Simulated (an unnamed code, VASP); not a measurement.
# HfSeS: VASP beside the unnamed code, part 2 of 2

Aim: how closely do two programs agree when they are given the same cell, functional and k mesh? The cell is taken from a series of runs on this material, whose earlier steps may have relaxed, scaled, displaced or heated it; both programs get it as it stands.

VASP 6.6.1 and the unnamed code.

So far: The structure; VASP: zone-centre phonons, LDA.

### Step 3. The unnamed code: zone-centre phonons, LDA

Level of this step: the unnamed code beside VASP: Kohn-Sham DFT, plane waves, LDA (unnamed code).

The unnamed code runs on its PAW soft_1 files.

The same cell, functional (in two slightly different forms), mesh and smearing now go to the unnamed code, which takes its cutoff from its data sets.

Input file input.yaml:

```yaml
crystal:
  lattice:
    - [3.5105013895, 0.0, 0.0]
    - [-1.7552506947, 3.0401833833, 0.0]
    - [0.0, 0.0, 30.0]
  atoms:
    - { symbol: Hf, position: [0.0, 0.0, 0.3347015016] }
    - { symbol: S, position: [0.3333333333, 0.6666666667, 0.3825105995] }
    - { symbol: Se, position: [0.6666666667, 0.3333333333, 0.2794545654] }
  periodic: [true, true, false]
kpoints:
  mp_grid: { grid: [12, 12, 1] }
hamiltonian:
  xc: lda
  pseudopotentials: { kind: paw, paw: { folder: soft_1 }, xc_functional: pbe }
scf:
  occupations: { method: gaussian, width: 0.02 }
output:
  eigenvalues: true
phonons:
  method: dfpt
```

On the command line:

```
$ dft run input.yaml --threads 8 --pin off --max-ram 16384MiB --backend cpu --events-out ev --progress --plain --runs-dir out
```

Numbers of over 12 decimals in the logs are rounded to 6 here.

The program printed:

```text
Engine: dft, aarch64-unknown-linux-gnu
Pseudopotentials: kind: paw
Pseudopotential: Hf, paw, valence charge 26, recommended cutoff 420 eV (normal), soft_1/Hf.paw
Pseudopotential: S, paw, valence charge 6, recommended cutoff 420 eV (normal), soft_1/S.paw
Pseudopotential: Se, paw, valence charge 16, recommended cutoff 420 eV (normal), soft_1/Se.paw
Functional definition: SPW92
  exchange = slater_x
  correlation = pw_c
Crystal: 3 atoms, lattice volume = 320.177 Å³
Basis set: ecut = 420 eV, 6215 PW (Γ), exchange–correlation on 48×48×432 points (8 copies of the dense FFT grid, shifted against one another)
Bands: 29, of which v1, the nominal top of the filled ones, is band 24 counted from 1 (23 counted from 0)
Symmetry: 6 space group operations
k-points: 43 of 144 (irreducible under 2 space group operations, time reversal used)
Non-local potential: Hf, projectors of the file, l = 0: 3, l = 1: 2, l = 2: 2, l = 3: 3
Non-local potential: S, projectors of the file, l = 0: 2, l = 1: 2, l = 2: 1
Non-local potential: Se, projectors of the file, l = 0: 2, l = 1: 2, l = 2: 3, l = 3: 1
PAW form: soft (Blöchl's): semilocal exchange-correlation on the pseudo side does not see the compensation charge
PAW frozen core: Hf, regenerated for the run's functional, and the local potential with it (the file was generated under x = pbe(κ = 0.804, μ = 0.219515), c = pbe(β = 0.066725))
PAW frozen core: S, regenerated for the run's functional, and the local potential with it (the file was generated under x = pbe(κ = 0.804, μ = 0.219515), c = pbe(β = 0.066725))
PAW frozen core: Se, regenerated for the run's functional, and the local potential with it (the file was generated under x = pbe(κ = 0.804, μ = 0.219515), c = pbe(β = 0.066725))
PAW one-centre angular grid: Hf, 590 points (default); XC on 64 Gauss nodes
PAW one-centre angular grid: S, 110 points (default); XC on 64 Gauss nodes
PAW one-centre angular grid: Se, 590 points (default); XC on 64 Gauss nodes
Initial density: superposition of atomic densities (neutral atoms: chi_scale 0, normalization atom)
Initial wavefunctions: pseudopotential atomic-orbital guess
Functional: x = slater, c = lda
SCF iter   1: F=—  HF=-21735.111206 eV  |F-HF|=—  |Δ(HF+E_count)|=         —  Δρ=2.03e-2  dr2=1.92e0  ethr=3.10e-3  ⟨swp⟩=15.7  Hψ=9074  notcnv=0
preconditioner: auto → Resta (q_TF=auto, 1.989 Å⁻¹)  ε∞=1.9  [insulator: Δε(μ)=0.697 eV  Ē_g=11.976 eV  σ=0.020 eV  W_gap=1.00  n_scr=18 (ndim 8)  ℏωp=11.4 eV  f_vac=0.772  D(μ)=0.00/eV (n_scr^D=0)  ε∞_Penn≈1.9  vacuum switching on, ρ_ref=1.0e-2 e/Å³]
SCF iter   2: F=—  HF=-21734.500079 eV  |F-HF|=—  |Δ(HF+E_count)|=   6.11e-1  Δρ=7.46e-3  dr2=2.39e-1  ethr=3.10e-3  ⟨swp⟩=4.6  Hψ=2889  notcnv=0  defer=43
preconditioner: auto → LDOS  [insulator: Δε(μ)=0.068 eV  Ē_g=12.217 eV  σ=0.020 eV  W_gap=0.98  n_scr=18 (ndim 8)  ℏωp=11.4 eV  f_vac=0.774  D(μ)=0.11/eV (n_scr^D=2)  ε∞_Penn≈1.9  β→1.0]
SCF iter   3: F=—  HF=-21734.542686 eV  |F-HF|=—  |Δ(HF+E_count)|=   4.26e-2  Δρ=5.49e-3  dr2=5.05e-1  ethr=4.97e-4  ⟨swp⟩=6.0  Hψ=4006  notcnv=0  defer=43
SCF iter   4: F=—  HF=-21734.443079 eV  |F-HF|=—  |Δ(HF+E_count)|=   9.96e-2  Δρ=1.60e-3  dr2=3.83e-2  ethr=4.97e-4  ⟨swp⟩=5.1  Hψ=3022  notcnv=0  defer=43
SCF iter   5: F=—  HF=-21734.438811 eV  |F-HF|=—  |Δ(HF+E_count)|=   4.27e-3  Δρ=6.23e-4  dr2=1.14e-3  ethr=7.99e-5  ⟨swp⟩=3.3  Hψ=2389  notcnv=0  defer=43
SCF iter   6: F=—  HF=-21734.438960 eV  |F-HF|=—  |Δ(HF+E_count)|=   1.49e-4  Δρ=1.96e-4  dr2=1.14e-4  ethr=2.37e-6  ⟨swp⟩=3.0  Hψ=2704  notcnv=0  defer=43
SCF iter   7: F=—  HF=-21734.438953 eV  |F-HF|=—  |Δ(HF+E_count)|=   6.99e-6  Δρ=6.41e-5  dr2=1.36e-5  ethr=2.39e-7  ⟨swp⟩=3.0  Hψ=2645  notcnv=0  defer=43
SCF iter   8: F=—  HF=-21734.438937 eV  |F-HF|=—  |Δ(HF+E_count)|=   1.58e-5  Δρ=1.01e-5  dr2=1.08e-6  ethr=2.84e-8  ⟨swp⟩=3.4  Hψ=2927  notcnv=0  defer=43
SCF iter   9: F=—  HF=-21734.439017 eV  |F-HF|=—  |Δ(HF+E_count)|=   8.02e-5  Δρ=3.30e-6  dr2=1.85e-8  ethr=2.25e-9  ⟨swp⟩=3.6  Hψ=2631  notcnv=0  defer=43
SCF iter  10: F=—  HF=-21734.439017 eV  |F-HF|=—  |Δ(HF+E_count)|=   1.41e-7  Δρ=1.14e-6  dr2=2.52e-9  ethr=3.85e-11  ⟨swp⟩=3.3  Hψ=2707  notcnv=0  defer=43
SCF iter  11: F=—  HF=-21734.439017 eV  |F-HF|=—  |Δ(HF+E_count)|=   3.85e-8  Δρ=2.91e-7  dr2=3.10e-10  ethr=5.25e-12  ⟨swp⟩=3.1  Hψ=2724  notcnv=0  defer=43
SCF iter  12: F=—  HF=-21734.439017 eV  |F-HF|=—  |Δ(HF+E_count)|=   4.47e-9  Δρ=7.10e-8  dr2=1.47e-11  ethr=1.00e-12  ⟨swp⟩=2.9  Hψ=2322  notcnv=0  defer=43
SCF iter  13: F=-21734.439017 eV  HF=-21734.439017 eV  |F-HF|=1.38e-10  |Δ(HF+E_count)|=  7.64e-10  Δρ=2.83e-8  dr2=9.85e-12  ethr=1.00e-12  ⟨swp⟩=22.8  Hψ=10186  notcnv=0
SCF 1 converged in 13 iterations: F = -21734.439017 eV  dr2 = 9.85e-12
  greatest PAW one-centre occupation: 1.000 electrons in one spin orbital (limit 2), on the Se atom at site 2 (counted from 0), in its partial waves of l = 2
DFPT response loops at Γ: preconditioner auto → none (partly filled bands, converged f_vac=0.779); β = 0.50; Broyden in place of MSR1
SCF converged after 13 iterations
Free energy (F): -21734.439017 eV
Harris-Foulkes:  -21734.439017 eV  (|F-HF|=1.38e-10)
Internal energy: -21734.438983 eV  (E = F + TS)
E sigma→0 (E₀):  -21734.439000 eV
Entropy (-TS):   -0.000034 eV (-0.011 meV/atom)
Fermi energy:    -5.429992 eV
--- Per-component energies (eV) ---
  E_band       = -1306.377833
  E_kinetic    = 628.472335
  E_local      = -130984.239821  (includes V_loc(G=0)·N_el)
  E_nonlocal   = -240.178956
  E_hartree    = 64996.405699
  E_xc         = -438.615432
  E_vxc        = -430.117254  (∫ρ·V_xc dr)
  E_paw        = -10078.181330  (= ΣΔE_a)
  E_vpaw       = -273.125831  (= ΣTr[D̂ρ^β])
  E_aug_tail   = -0.000283  (compensation charges beyond the density's cutoff)
  E_ewald      = 54377.071159
  E_core_change = 4.827646  (= ΣΔE_core)
  E_smearing   = -0.000034  (= −TS)
  E_closure    = -0.000000  (closes the sum)
  Σ components = -21734.439017   (vs F -21734.439017, Δ=0.00e0)
--- Band table (eV; the first three rows and the last of 43) ---
  k-point 0: bands = [... 20 lower, -8.5395, -7.3631, -5.4600, -5.4600, -4.1402, -4.1402, -3.8447, -1.0232, ... 1 higher]
  k-point 1: bands = [... 20 lower, -8.5019, -7.1225, -6.1785, -5.7651, -4.1457, -3.7941, -3.5941, -0.9483, ... 1 higher]
  k-point 2: bands = [... 20 lower, -8.4226, -7.5083, -6.7754, -6.2355, -4.4297, -3.2131, -3.1816, -1.3440, ... 1 higher]
  k-point 42: bands = [... 20 lower, -8.9954, -8.5084, -8.3076, -7.5058, -3.6677, -3.2674, -1.6319, -0.9869, ... 1 higher]
--- Phonons (Γ-DFPT): 6 representative perturbations + reference, on 43 of 144 k-points (Σ response iterations 27) ---
  k mesh reduced under 2 symmetry operations, with k and −k counted as one. Each operation leaves every solved perturbation unchanged. A smaller set is not used because it would not reduce the number of displacements times k-points to solve
  ASR residual: 4.461e-5 → 0.000e0 eV/Å²; symmetrization residual: 2.761e-5 eV/Å²
  ASR residual per site (eV/Å²): 2.07e-5 2.41e-5 4.46e-5
  Γ frequencies (cm⁻¹): 0.00 0.00 0.00 103.13 103.13 230.64 231.90 231.90 331.47
  non-analytic LO–TO correction: not included (Born effective charges unavailable; polar crystals: no LO–TO splitting at Γ)
```

Elapsed: 49 s, on 8 threads of Arm Neoverse V1, shared host; peak memory 1.7 GiB.

### Step 4. Side by side

Known differences besides the potentials themselves: the unnamed code cuts the interaction across the vacuum, VASP repeats the sheet without a dipole correction; the data sets hold 48 valence electrons in the unnamed code (on its PAW soft_1 files) and 22 in VASP; the cutoff is 420 eV in the unnamed code and 500 eV in VASP; VASP's log shows a relativistic correction to its local exchange, the unnamed code's none. Total energies have different zeros and are not compared.

Zone-centre modes by rising frequency (cm⁻¹; imaginary ones negative):

```csv
program,modes
unnamed code,"0.0, 0.0, 0.0, 103.1, 103.1, 230.6, 231.9, 231.9, 331.5"
VASP,"0.0, 0.0, 0.0, 103.0, 103.0, 232.6, 232.6, 232.9, 332.2"
```

The two lists differ in the order or number of single and degenerate modes, so they aren't paired one by one; the r.m.s. figure in the results sets the two lists side by side in order. Where the cell holds vacuum, a pressure given here is an average over it and none of the material.

### Step 5. Results

| Item | Value |
| --- | --- |
| r.m.s. difference of the optical zone-centre modes, each program's sorted by frequency (zone-centre phonons, LDA) | 0.97 cm⁻¹ |

**Reading.** The r.m.s. difference of the optical zone-centre modes, each program's sorted by frequency is 0.97 cm⁻¹ (zone-centre phonons, LDA). The data sets hold unlike numbers of valence electrons (48 in the unnamed code and 22 in VASP), so part of the differences may come from the potentials. How closely two codes agree says nothing of how well the functional describes the real material.

[Lines on the potential files, build, host, timing and source positions are cut from VASP's logs without a mark.]

[Logs are printed without paths, hosts, clocks, repeated set-up lines and the standing remarks that a program may print on its own settings, such as how far it seeks lower states.]

[Hosts, paths, dates, database ids (printed as entryN), source tags and the programs' standing remarks are cut or masked in the printed files.]

[VASP runs that did not converge can be left out without a line of their own.]
